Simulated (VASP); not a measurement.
Computed with PBE GGA, VASP's PBE PAW potentials (set 64) (plane waves; VASP 6.6.1).

The input files of a VASP run:

**KPOINTS**
```
K-points
0
Gamma
6 6 4
```

### INCAR
```
GGA = PE
LASPH = .True.   ! aspherical one-centre terms
NSW = 40
LREAL = .False.   ! projection in real space or not
ENCUT = 480   ! plane-wave cut-off (eV)
IBRION = 2   ! conjugate gradients
EDIFF = 1E-7   ! SCF stop (eV)
ISIF = 3   ! ions, shape and volume
PSTRESS = 200
SYSTEM = CdI2
ALGO = Normal
LMAXMIX = 4
LCHARG = .False.
PREC = Accurate
SIGMA = 0.05
NELM = 100
ISMEAR = 0
EDIFFG = -0.01
LWAVE = .False.
```

POSCAR:
```
CdI2
1.0
  1.8967973185  -3.2853511137   0.0000000000
  1.8967973185   3.2853511137   0.0000000000
  0.0000000000   0.0000000000   6.1436224089
Cd I
1 2
Cart
  1.8967973185  -3.2853511137   0.0000000000
  1.8967973185   1.0951192281   1.7695001220
  1.8967973185  -1.0951192281   4.3741222869
```

POTCAR, in this order: Cd I (PBE.64 set). Program: vasp_std.

What VASP printed:

File OSZICAR:
```
       N       E                     dE             d eps       ncg     rms          rms(c)
DAV:   1     0.159613205799E+03    0.15961E+03   -0.11868E+04   824   0.128E+03
DAV:   2     0.363398865593E+01   -0.15598E+03   -0.15249E+03   980   0.283E+02
DAV:   3    -0.411481408976E+01   -0.77488E+01   -0.76942E+01   980   0.648E+01
DAV:   4    -0.422064344732E+01   -0.10583E+00   -0.10580E+00  1096   0.689E+00
DAV:   5    -0.422228844942E+01   -0.16450E-02   -0.16450E-02  1013   0.717E-01    0.125E+01
DAV:   6    -0.398809995542E+01    0.23419E+00   -0.61920E-01   902   0.101E+01    0.906E+00
DAV:   7    -0.397961866096E+01    0.84813E-02   -0.34594E-01   926   0.426E+00    0.117E+00
DAV:   8    -0.397230891758E+01    0.73097E-02   -0.57943E-02   833   0.309E+00    0.711E-01
DAV:   9    -0.397216145852E+01    0.14746E-03   -0.53015E-03   925   0.647E-01    0.253E-01
DAV:  10    -0.397222981411E+01   -0.68356E-04   -0.15718E-04   966   0.120E-01    0.656E-02
DAV:  11    -0.397223582133E+01   -0.60072E-05   -0.67561E-06  1022   0.246E-02    0.229E-02
DAV:  12    -0.397224000242E+01   -0.41811E-05   -0.53989E-06   858   0.178E-02    0.478E-03
DAV:  13    -0.397223978001E+01    0.22241E-06   -0.18026E-07   962   0.271E-03    0.358E-03
DAV:  14    -0.397223956735E+01    0.21266E-06   -0.84053E-08   630   0.247E-03    0.815E-04
DAV:  15    -0.397223959052E+01   -0.23177E-07   -0.51098E-09   460   0.984E-04
   1 F= 0.55859720E+01 E0= 0.55859720E+01  d E =0.558597E+01
```

### OUTCAR
```
------------------------ aborting loop because EDIFF is reached ----------------------------------------
  FORCE on cell =-STRESS in cart. coord.  units (eV):
  Direction    XX          YY          ZZ          XY          YZ          ZX
  --------------------------------------------------------------------------------------
  Total        9.5660321      9.5660425      9.5600879      0.0000000      0.0000000      0.0000000
  in kB      200.1636382    200.1638559    200.0392601      0.0000000      0.0000000      0.0000000
  external PRESSURE =       0.1222514 kB  Pullay stress =     200.0000000 kB
  volume of cell :       76.57
      direct lattice vectors                 reciprocal lattice vectors
     1.896797318 -3.285351114  0.000000000     0.263602228 -0.152190735  0.000000000
     1.896797318  3.285351114  0.000000000     0.263602228  0.152190735  0.000000000
     0.000000000  0.000000000  6.143622409     0.000000000  0.000000000  0.162770420
  FREE ENERGIE OF THE ION-ELECTRON SYSTEM (eV)
  ---------------------------------------------------
  free  energy   TOTEN  =        -3.9722395905 eV

  energy  without entropy=       -3.9722395905  energy(sigma->0) =       -3.97223959
  enthalpy is  TOTEN    =         5.5859720437 eV   P V=        9.5582116343

 reached required accuracy - stopping structural energy minimisation
```
(Selected blocks of OUTCAR.)

Without a dispersion term in the relaxation, distances and binding between the weakly bound layers, chains or molecules are unreliable, and so is what depends on them.

The compound is CdI2 in the 1T layered structure. It was relaxed first under an external pressure of 20 GPa.
